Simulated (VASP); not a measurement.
OSZICAR of a VASP run on BaGaSiH (space group P3m1):

File OSZICAR:
```
       N       E                     dE             d eps       ncg     rms          rms(c)
DAV:   1     0.170827556744E+03    0.17083E+03   -0.11457E+04   864   0.160E+03
DAV:   2    -0.287825377932E+01   -0.17371E+03   -0.16863E+03   996   0.330E+02
DAV:   3    -0.164317129496E+02   -0.13553E+02   -0.13327E+02  1024   0.942E+01
DAV:   4    -0.168575703060E+02   -0.42586E+00   -0.42472E+00  1364   0.156E+01
DAV:   5    -0.168646390376E+02   -0.70687E-02   -0.70644E-02  1148   0.171E+00    0.625E+00
DAV:   6    -0.164300374711E+02    0.43460E+00   -0.73357E-01  1172   0.146E+01    0.351E+00
DAV:   7    -0.163380885644E+02    0.91949E-01   -0.58792E-01  1036   0.476E+00    0.800E-01
DAV:   8    -0.163384112713E+02   -0.32271E-03   -0.61704E-02   984   0.226E+00    0.359E-01
DAV:   9    -0.163381562999E+02    0.25497E-03   -0.43883E-03  1132   0.477E-01    0.888E-02
DAV:  10    -0.163382051354E+02   -0.48836E-04   -0.26072E-04  1130   0.116E-01    0.373E-02
DAV:  11    -0.163382125611E+02   -0.74257E-05   -0.17252E-05  1292   0.283E-02    0.850E-03
DAV:  12    -0.163382127725E+02   -0.21136E-06   -0.37506E-06   804   0.119E-02
   1 F= -.16338213E+02 E0= -.16338213E+02  d E =-.163382E+02
       N       E                     dE             d eps       ncg     rms          rms(c)
DAV:   1    -0.163536664872E+02   -0.15454E-01   -0.41783E-01   898   0.500E+00    0.604E-01
DAV:   2    -0.163467175370E+02    0.69490E-02   -0.13312E-02  1114   0.130E+00    0.356E-01
DAV:   3    -0.163429458312E+02    0.37717E-02   -0.64899E-03  1144   0.953E-01    0.408E-02
DAV:   4    -0.163429931613E+02   -0.47330E-04   -0.85447E-04   978   0.241E-01    0.263E-02
DAV:   5    -0.163429895727E+02    0.35886E-05   -0.51355E-05  1330   0.558E-02    0.899E-03
DAV:   6    -0.163429900988E+02   -0.52603E-06   -0.29779E-06   802   0.160E-02
   2 F= -.16342990E+02 E0= -.16342990E+02  d E =-.477733E-02
       N       E                     dE             d eps       ncg     rms          rms(c)
DAV:   1    -0.163545171098E+02   -0.11528E-01   -0.38014E-01   894   0.477E+00    0.577E-01
DAV:   2    -0.163481554333E+02    0.63617E-02   -0.12184E-02  1108   0.126E+00    0.340E-01
DAV:   3    -0.163447123613E+02    0.34431E-02   -0.59330E-03  1154   0.929E-01    0.393E-02
DAV:   4    -0.163447570275E+02   -0.44666E-04   -0.79649E-04   984   0.233E-01    0.252E-02
DAV:   5    -0.163447538351E+02    0.31924E-05   -0.46542E-05  1330   0.539E-02    0.869E-03
DAV:   6    -0.163447543348E+02   -0.49966E-06   -0.26481E-06   784   0.156E-02
   3 F= -.16344754E+02 E0= -.16344754E+02  d E =-.654156E-02
       N       E                     dE             d eps       ncg     rms          rms(c)
DAV:   1    -0.163449770164E+02   -0.22318E-03   -0.75165E-03   900   0.673E-01    0.811E-02
DAV:   2    -0.163448502928E+02    0.12672E-03   -0.24111E-04  1122   0.206E-01    0.479E-02
DAV:   3    -0.163447836721E+02    0.66621E-04   -0.12982E-04  1252   0.137E-01    0.556E-03
DAV:   4    -0.163447843204E+02   -0.64831E-06   -0.14796E-05   990   0.355E-02    0.367E-03
DAV:   5    -0.163447843283E+02   -0.78453E-08   -0.79054E-07   572   0.939E-03
   4 F= -.16344784E+02 E0= -.16344784E+02  d E =-.657156E-02
       N       E                     dE             d eps       ncg     rms          rms(c)
DAV:   1    -0.163536561509E+02   -0.88718E-02   -0.33379E-01   964   0.595E+00    0.524E-01
DAV:   2    -0.163480447590E+02    0.56114E-02   -0.24878E-02  1148   0.225E+00    0.247E-01
DAV:   3    -0.163461980725E+02    0.18467E-02   -0.44092E-03  1108   0.786E-01    0.545E-02
DAV:   4    -0.163461199819E+02    0.78091E-04   -0.62304E-04  1158   0.266E-01    0.281E-02
DAV:   5    -0.163461079796E+02    0.12002E-04   -0.44333E-05  1272   0.798E-02    0.970E-03
DAV:   6    -0.163461041927E+02    0.37869E-05   -0.10893E-05  1144   0.443E-02    0.228E-03
DAV:   7    -0.163461041835E+02    0.92014E-08   -0.62995E-07   564   0.837E-03
   5 F= -.16346104E+02 E0= -.16346104E+02  d E =-.131986E-02
       N       E                     dE             d eps       ncg     rms          rms(c)
DAV:   1    -0.163499142954E+02   -0.38101E-02   -0.15753E-01   962   0.406E+00    0.360E-01
DAV:   2    -0.163472610541E+02    0.26532E-02   -0.11709E-02  1142   0.155E+00    0.170E-01
DAV:   3    -0.163463911516E+02    0.86990E-03   -0.20886E-03  1102   0.540E-01    0.375E-02
DAV:   4    -0.163463536691E+02    0.37483E-04   -0.29665E-04  1170   0.183E-01    0.193E-02
DAV:   5    -0.163463473290E+02    0.63401E-05   -0.21666E-05  1266   0.561E-02    0.664E-03
DAV:   6    -0.163463451528E+02    0.21762E-05   -0.53241E-06   986   0.312E-02    0.152E-03
DAV:   7    -0.163463451610E+02   -0.81609E-08   -0.32077E-07   536   0.599E-03
   6 F= -.16346345E+02 E0= -.16346345E+02  d E =-.156083E-02
       N       E                     dE             d eps       ncg     rms          rms(c)
DAV:   1    -0.163470956691E+02   -0.75052E-03   -0.15209E-01   966   0.295E+00    0.163E-01
DAV:   2    -0.163468472705E+02    0.24840E-03   -0.45315E-03  1130   0.713E-01    0.864E-02
DAV:   3    -0.163466577995E+02    0.18947E-03   -0.72843E-04  1394   0.318E-01    0.163E-02
DAV:   4    -0.163466534172E+02    0.43823E-05   -0.69059E-05  1080   0.101E-01    0.987E-03
DAV:   5    -0.163466529378E+02    0.47937E-06   -0.42778E-06  1128   0.229E-02
   7 F= -.16346653E+02 E0= -.16346653E+02  d E =-.307777E-03
```

Problem. Which electronic solver shows in the log?

Solution. It is blocked Davidson (ALGO = Normal, or the opening steps of other solvers). The INCAR had ALGO = Normal.

Problem. Can the final energy be trusted as converged?

Solution. The run converged. It stopped with EDIFF = 1E-6, NELM = 100, NSW = 60 and EDIFFG = -0.02 after 7 ionic steps (PBEsol GGA, plane waves, VASP's PBE PAW potentials (set 64)).

The structure comes from a computed database's BaGaSiH entry (P3m1); how it stands against other phases isn't given here. This run relaxes it. Symmetry was kept, so distortions that lower it aren't found. The start is the result of an earlier pass.
